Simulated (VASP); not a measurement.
Computed with PBEsol GGA, VASP's PBE PAW potentials (set 64) (plane waves; VASP).

VASP input:

### POSCAR
```
V
1
   -1.4796819118     1.4796819118     1.4796819118
    1.4796819118    -1.4796819118     1.4796819118
    1.4796819118     1.4796819118    -1.4796819118
V
1
Direct
  0.0000000000   0.0000000000   0.0000000000
```

### KPOINTS
```
k-points along high-symmetry lines
15
Line-mode
Reciprocal
  0.000000   0.000000   0.000000 ! GAMMA
  0.500000  -0.500000   0.500000 ! H

  0.500000  -0.500000   0.500000 ! H
  0.000000   0.000000   0.500000 ! N

  0.000000   0.000000   0.500000 ! N
  0.000000   0.000000   0.000000 ! GAMMA

  0.000000   0.000000   0.000000 ! GAMMA
  0.250000   0.250000   0.250000 ! P

  0.250000   0.250000   0.250000 ! P
  0.500000  -0.500000   0.500000 ! H

  0.250000   0.250000   0.250000 ! P
  0.000000   0.000000   0.500000 ! N
```

### INCAR
```
! general
SYSTEM  = V
PREC    = Accurate
ENCUT   = 520
LREAL   = .False.
LASPH   = .True.   ! aspherical one-centre terms
ICHARG  = 11

! electronic loop
EDIFF   = 1E-7   ! SCF stop (eV)
NELM    = 100   ! most electronic steps
ALGO    = Normal
LMAXMIX = 4   ! l cut-off of mixed one-centre charges

! smearing
ISMEAR  = 0   ! Gaussian
SIGMA   = 0.05   ! width (eV)

! functional
GGA     = PS

! output
LWAVE   = .False.
LCHARG  = .False.
LORBIT  = 11   ! lm-projected
```

POTCAR, in this order: V_sv (PBE.64 set). Program: vasp_std. Read from the step before: CHGCAR.

The run wrote:

**OSZICAR**
```
       N       E                     dE             d eps       ncg     rms          rms(c)
DAV:   1     0.853004532950E+02    0.85300E+02   -0.75462E+03  1800   0.145E+03
DAV:   2    -0.913767845263E+01   -0.94438E+02   -0.92212E+02  1844   0.368E+02
DAV:   3    -0.105329378441E+02   -0.13953E+01   -0.13685E+01  1892   0.528E+01
DAV:   4    -0.105411789661E+02   -0.82411E-02   -0.82393E-02  1870   0.428E+00
DAV:   5    -0.105412784552E+02   -0.99489E-04   -0.99488E-04  1880   0.460E-01
DAV:   6    -0.105412808379E+02   -0.23827E-05   -0.23833E-05  1852   0.652E-02
DAV:   7    -0.105412809129E+02   -0.75060E-07   -0.75934E-07  1794   0.103E-02
   1 F= -.10541281E+02 E0= -.10537528E+02  d E =-.750668E-02
```

OUTCAR:
```
 val. band max:       10.4631411594   @ k =   0.0000   0.0000   0.0357

 cond. band min:      10.4675734029   @ k =   0.0000   0.0000   0.0000



 k-point     1 :       0.0000    0.0000    0.0000
  band No.  band energies     occupation
      1     -53.3843      2.00000
      2     -26.7178      2.00000
      3     -26.7178      2.00000
      4     -26.7178      2.00000
      5       3.3709      2.00000
      6      10.4676      0.90466
      7      10.4676      0.90466
      8      10.4676      0.90466
      9      12.5721      0.00000
     10      12.5721      0.00000

 k-point     2 :       0.0357   -0.0357    0.0357
  band No.  band energies     occupation
      1     -53.3785      2.00000
      2     -26.7368      2.00000
      3     -26.7260      2.00000
      4     -26.7260      2.00000
      5       3.4784      2.00000
      6      10.4598      1.07919
      7      10.4598      1.07919
      8      10.5063      0.22389
      9      12.4833      0.00000
     10      12.6052      0.00000

 k-point     3 :       0.0714   -0.0714    0.0714
  band No.  band energies     occupation
      1     -53.3616      2.00000
      2     -26.7912      2.00000
      3     -26.7502      2.00000
      4     -26.7502      2.00000
      5       3.7943      2.00000
      6      10.4429      1.43635
      7      10.4429      1.43634
      8      10.6213      0.00001
      9      12.2243      0.00000
     10      12.7006      0.00000

 k-point     4 :       0.1071   -0.1071    0.1071
  band No.  band energies     occupation
      1     -53.3347      2.00000
      2     -26.8737      2.00000
      3     -26.7895      2.00000
      4     -26.7895      2.00000
      5       4.2976      2.00000
      6      10.4339      1.59444
      7      10.4339      1.59444
      8      10.8087      0.00000
      9      11.8163      0.00000
     10      12.8469      0.00000

 k-point     5 :       0.1429   -0.1429    0.1429
  band No.  band energies     occupation
...
```

The density is held fixed in this step, so its total energy and stress have no physical meaning. The Fermi level behind the occupations and the printed band edges comes from the k-points on the path alone, not from a mesh over the whole zone, so these aren't the metal's true fillings. V is a metal, and the small difference between the two edges is no gap.

The crystal is elemental V in the bcc structure. It was relaxed first, which changed the volume by -7 %. The run is not spin-polarised, so no magnetic state was tried.
